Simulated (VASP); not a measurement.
Here is the system:

```
CELL_PARAMETERS angstrom
      3.18422     0.00000     0.00000
     -1.59211     2.75761     0.00000
      0.00000     0.00000    12.97828
ATOMIC_POSITIONS crystal
  W  0.29528 0.62970 0.24644
  W  0.64659 0.32802 0.75889
  S  0.34401 0.66827 0.63587
  S  0.70288 0.35602 0.35775
  S  0.68903 0.36507 0.12888
  S  0.32220 0.65293 0.87218
```

The numbers are results of PBE GGA, VASP's PBE PAW potentials (set 64) (plane waves; VASP), not measurements. Numerical set-up: 300 eV cut-off, 8×8×2 Γ-centred mesh, Gaussian smearing of 0.010 eV, potentials W_sv S.

At this cut-off the stress carries a Pulay error, which pulls relaxed volumes low.

### Question
Which forces act on the atoms, in eV/Å?

### Answer

```csv
atom,Fx,Fy,Fz
W1,3.159,4.209,-1.758
W2,1.384,-0.130,-2.109
S3,-0.806,-0.145,0.133
S4,-2.200,-2.260,3.468
S5,-0.961,-1.952,-1.667
S6,-0.577,0.278,1.933
```

### Question
Give the stress tensor in GPa (positive for a compressed cell).

### Answer

```
 9.02   1.17  -1.79
 1.17   3.03   0.47
-1.79   0.47  14.54
```
The pressure is its mean diagonal, 8.86 GPa.

The structure comes from a computed database's WS2 entry; how it stands against other phases isn't given here. The cell was not relaxed at this level.
